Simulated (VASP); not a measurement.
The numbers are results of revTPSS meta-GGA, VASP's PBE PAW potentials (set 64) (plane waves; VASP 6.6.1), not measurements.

A VASP calculation is set up with these files.

### INCAR
```
SYSTEM=Sn
PREC=Accurate; ENCUT=520; LREAL=.False.
LASPH=.True.
EDIFF=1E-6; NELM=100; ALGO=Normal
LMAXMIX=4; LMIXTAU=.True.
ISMEAR=1; SIGMA=0.1
METAGGA=RTPSS
IBRION=2; NSW=60; ISIF=3
EDIFFG=-0.01
LWAVE=.False.; LCHARG=.False.
```

### POSCAR
```
Sn
1
   -0.0000000000     3.2748123900     3.2748123900
    3.2748123900    -0.0000000000     3.2748123900
    3.2748123900     3.2748123900     0.0000000000
Sn
2
Direct
  0.0000000000   0.0000000000   0.0000000000
  0.2500000000   0.2500000000   0.2500000000
```

File KPOINTS:
```
Automatic mesh
0
Gamma
9 9 9
0 0 0
```

POTCAR, in this order: Sn_d (PBE.64 set). Program: vasp_std.

The resulting files:

File OSZICAR:
```
       N       E                     dE             d eps       ncg     rms          rms(c)
DAV:   1     0.242014679423E+03    0.24201E+03   -0.15411E+04  1260   0.225E+03
DAV:   2     0.463649608597E+02   -0.19565E+03   -0.19315E+03  1260   0.443E+02
DAV:   3     0.263345364870E+02   -0.20030E+02   -0.19724E+02  1430   0.158E+02
DAV:   4     0.257407150198E+02   -0.59382E+00   -0.59336E+00  1444   0.304E+01
DAV:   5     0.257294031346E+02   -0.11312E-01   -0.11311E-01  1426   0.404E+00    0.114E+01
DAV:   6     0.292985434924E+02    0.35691E+01   -0.17444E+01  1532   0.733E+01    0.216E+00
DAV:   7     0.283724240479E+02   -0.92612E+00   -0.21428E+00  1264   0.207E+01    0.115E+00
DAV:   8     0.288582517158E+02    0.48583E+00   -0.11739E+00  1260   0.160E+01    0.739E-01
DAV:   9     0.283330433570E+02   -0.52521E+00   -0.54949E-01  1264   0.108E+01    0.152E-01
DAV:  10     0.283270675555E+02   -0.59758E-02   -0.51399E-02  1364   0.282E+00    0.276E-01
DAV:  11     0.283193889597E+02   -0.76786E-02   -0.19772E-02  1282   0.226E+00    0.453E-02
DAV:  12     0.283191683961E+02   -0.22056E-03   -0.28936E-03  1300   0.538E-01    0.673E-02
DAV:  13     0.283180274636E+02   -0.11409E-02   -0.85026E-04  1266   0.336E-01    0.348E-02
DAV:  14     0.283179859380E+02   -0.41526E-04   -0.38219E-04  1272   0.282E-01    0.132E-02
DAV:  15     0.283177193700E+02   -0.26657E-03   -0.73423E-05  1306   0.127E-01    0.572E-03
DAV:  16     0.283177302151E+02    0.10845E-04   -0.24811E-06  1072   0.183E-02    0.481E-03
DAV:  17     0.283177087033E+02   -0.21512E-04   -0.49352E-06   988   0.268E-02    0.183E-03
DAV:  18     0.283177060666E+02   -0.26366E-05   -0.24247E-06  1008   0.229E-02    0.865E-04
DAV:  19     0.283177057654E+02   -0.30127E-06   -0.24524E-07   656   0.845E-03
   1 F= 0.28317706E+02 E0= 0.28317672E+02  d E =0.283177E+02
       N       E                     dE             d eps       ncg     rms          rms(c)
DAV:   1     0.283131537871E+02   -0.45523E-02   -0.10212E-01  1382   0.567E+00    0.376E-01
DAV:   2     0.283171829613E+02    0.40292E-02   -0.88482E-03  1512   0.176E+00    0.149E-01
DAV:   3     0.283176634725E+02    0.48051E-03   -0.18048E-03  1616   0.530E-01    0.561E-02
DAV:   4     0.283176557238E+02   -0.77487E-05   -0.31614E-04  1278   0.239E-01    0.308E-02
DAV:   5     0.283176482656E+02   -0.74582E-05   -0.59085E-05  1478   0.967E-02    0.158E-02
DAV:   6     0.283176289054E+02   -0.19360E-04   -0.39613E-05  1292   0.841E-02    0.452E-03
DAV:   7     0.283176277224E+02   -0.11829E-05   -0.35850E-06   982   0.212E-02    0.322E-03
DAV:   8     0.283176283572E+02    0.63475E-06   -0.25186E-06   984   0.183E-02
   2 F= 0.28317628E+02 E0= 0.28317573E+02  d E =-.774082E-04
```

### OUTCAR
```
------------------------ aborting loop because EDIFF is reached ----------------------------------------
  FORCE on cell =-STRESS in cart. coord.  units (eV):
  Direction    XX          YY          ZZ          XY          YZ          ZX
  --------------------------------------------------------------------------------------
  Total        0.0107576      0.0107576      0.0107576      0.0000000      0.0000000      0.0000000
  in kB        0.2463162      0.2463162      0.2463162      0.0000000      0.0000000      0.0000000
  external PRESSURE =       0.2463162 kB  Pullay stress =       0.0000000 kB
  volume of cell :       69.97
      direct lattice vectors                 reciprocal lattice vectors
    -0.000000000  3.270649653  3.270649653    -0.152874827  0.152874827  0.152874827
     3.270649653  0.000000000  3.270649653     0.152874827 -0.152874827  0.152874827
     3.270649653  3.270649653 -0.000000000     0.152874827  0.152874827 -0.152874827
 POSITION                                       TOTAL-FORCE (eV/Angst)
 -----------------------------------------------------------------------------------
      6.54130      6.54130      6.54130        -0.000000     -0.000000     -0.000000
      1.63532      1.63532      1.63532         0.000000      0.000000      0.000000
 -----------------------------------------------------------------------------------
    total drift:                                0.000000      0.000000      0.000000
  FREE ENERGIE OF THE ION-ELECTRON SYSTEM (eV)
  ---------------------------------------------------
  free  energy   TOTEN  =        28.3176283572 eV

  energy  without entropy=       28.3174624774  energy(sigma->0) =       28.31757306

 reached required accuracy - stopping structural energy minimisation
```
(Selected blocks of OUTCAR.)

**CONTCAR**
```
Sn
   1.00000000000000
    -0.0000000000000000    3.2706496529429732    3.2706496529429732
     3.2706496529429732    0.0000000000000000    3.2706496529429732
     3.2706496529429732    3.2706496529429732   -0.0000000000000000
  Sn
     2
Direct
     1.0000000000000000    1.0000000000000000    1.0000000000000000
     0.2500000000000000    0.2500000000000000    0.2500000000000000
```

**OUTCAR**
```
 val. band max:        5.2042438289   @ k =   0.1111   0.0000   0.0000

 cond. band min:       5.3160554394   @ k =   0.4444   0.0000   0.0000


 Fermi energy:         5.2839575724

 k-point     1 :       0.0000    0.0000    0.0000
  band No.  band energies     occupation
      1     -16.3857      2.00000
      2     -16.3856      2.00000
      3     -16.3856      2.00000
      4     -16.3222      2.00000
      5     -16.3222      2.00000
      6     -16.0398      2.00000
      7     -16.0398      2.00000
      8     -16.0398      2.00000
      9     -16.0167      2.00000
     10     -16.0167      2.00000
     11      -5.2328      2.00000
     12       4.6384      2.00000
     13       5.4364     -0.05313
     14       5.4364     -0.05313
     15       5.4364     -0.05312
     16       7.5069      0.00000
     17       7.5069      0.00000
     18       7.5069      0.00000

 k-point     2 :       0.1111    0.0000    0.0000
  band No.  band energies     occupation
      1     -16.3937      2.00000
      2     -16.3937      2.00000
      3     -16.3829      2.00000
      4     -16.3101      2.00000
      5     -16.3101      2.00000
      6     -16.0516      2.00000
      7     -16.0515      2.00000
      8     -16.0430      2.00000
      9     -16.0067      2.00000
     10     -16.0067      2.00000
     11      -5.1141      2.00000
     12       3.3604      2.00000
     13       5.2042      1.97863
     14       5.2042      1.97862
     15       5.9074     -0.00000
     16       7.8067      0.00000
     17       7.8067      0.00000
     18       8.0351      0.00000

 k-point     3 :       0.2222    0.0000    0.0000
  band No.  band energies     occupation
      1     -16.4069      2.00000
      2     -16.4069      2.00000
      3     -16.3763      2.00000
      4     -16.2891      2.00000
      5     -16.2891      2.00000
      6     -16.0681      2.00000
      7     -16.0681      2.00000
      8     -16.0517      2.00000
      9     -15.9949      2.00000
...
```

Unless said otherwise, spin-orbit coupling is left out, though it shifts the bands of the heavy elements here.

The compound is Sn in the diamond structure, grey tin, stable below 13 °C. This run relaxes it. The band edges that VASP prints are only the highest filled and lowest empty levels on the mesh, not a gap: bands 13 to 15 meet at Γ above the Fermi level, so tin comes out here without a gap. Symmetry was kept, so distortions that lower it aren't found. The start is the result of an earlier pass.
